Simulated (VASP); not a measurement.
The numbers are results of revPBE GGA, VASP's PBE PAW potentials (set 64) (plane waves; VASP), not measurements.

A VASP calculation is set up with these files.

File KPOINTS:
```
K-points
0
gamma
1 1 1
```

File POSCAR:
```
Hg atom
1
   12.0000000000     0.0000000000     0.0000000000
    0.0000000000    12.5000000000     0.0000000000
    0.0000000000     0.0000000000    13.0000000000
Hg
1
Direct
  0.0000000000   0.0000000000   0.0000000000
```

**INCAR**
```
# general
SYSTEM  = Hg atom
PREC    = Normal
ENCUT   = 520
LREAL   = F
LASPH   = T
ISYM    = 0

# electronic loop
EDIFF   = 1E-6
NELM    = 200
ALGO    = All
LMAXMIX = 6

# smearing
ISMEAR  = 0
SIGMA   = 0.01

# functional
GGA     = RE

# spin
ISPIN   = 2
MAGMOM  = 0
NUPDOWN = 0

# output
LWAVE   = F
LCHARG  = F
LORBIT  = 10
```

POTCAR, in this order: Hg (PBE.64 set). Program: vasp_gam. Read from the step before: WAVECAR.

The run wrote:

### OSZICAR
```
       N       E                     dE             d eps       ncg     rms           ort
SDA:   1    -0.761729797500E-02   -0.76173E-02    0.00000E+00    10   0.321E-02   0.000E+00
CGA:   2    -0.818726025454E-02   -0.56996E-03   -0.56940E-03    10   0.484E-03  -0.275E-04
CGA:   3    -0.831980246630E-02   -0.13254E-03   -0.13230E-03    10   0.511E-04   0.297E-05
CGA:   4    -0.834558997849E-02   -0.25788E-04   -0.27606E-04    10   0.183E-04  -0.547E-05
CGA:   5    -0.835191856845E-02   -0.63286E-05   -0.68171E-05    10   0.353E-05  -0.272E-05
CGA:   6    -0.835261652765E-02   -0.69796E-06   -0.70940E-06    10   0.776E-06   0.558E-06
   1 F= -.83526165E-02 E0= -.83526165E-02  d E =-.958298E-15  mag=     0.0000
```

File OUTCAR:
```
------------------------ aborting loop because EDIFF is reached ----------------------------------------
  FORCE on cell =-STRESS in cart. coord.  units (eV):
  Direction    XX          YY          ZZ          XY          YZ          ZX
  --------------------------------------------------------------------------------------
  Total       -0.0171171     -0.0155462     -0.0180010      0.0000001     -0.0000000     -0.0000001
  in kB       -0.0140639     -0.0127732     -0.0147901      0.0000001     -0.0000000     -0.0000001
  external PRESSURE =      -0.0138758 kB  Pullay stress =       0.0000000 kB
  volume of cell :     1950.00
      direct lattice vectors                 reciprocal lattice vectors
    12.000000000  0.000000000  0.000000000     0.083333333  0.000000000  0.000000000
     0.000000000 12.500000000  0.000000000     0.000000000  0.080000000  0.000000000
     0.000000000  0.000000000 13.000000000     0.000000000  0.000000000  0.076923077
 POSITION                                       TOTAL-FORCE (eV/Angst)
 -----------------------------------------------------------------------------------
      0.00000      0.00000      0.00000        -0.000000     -0.000000      0.000000
 -----------------------------------------------------------------------------------
    total drift:                               -0.000000     -0.000000      0.000000
  FREE ENERGIE OF THE ION-ELECTRON SYSTEM (eV)
  ---------------------------------------------------
  free  energy   TOTEN  =        -0.0083526165 eV

  energy  without entropy=       -0.0083526165  energy(sigma->0) =       -0.00835262

 total charge

# of ion       s       p       d       tot
------------------------------------------
    1        1.066   0.000   9.380  10.446

 magnetization (x)

# of ion       s       p       d       tot
------------------------------------------
    1        0.000  -0.000   0.000   0.000
```
(Selected blocks of OUTCAR.)

The atom is in its closed-shell ground state, with 5d and 6s filled and no moment.

The cell is a free atom in a box.
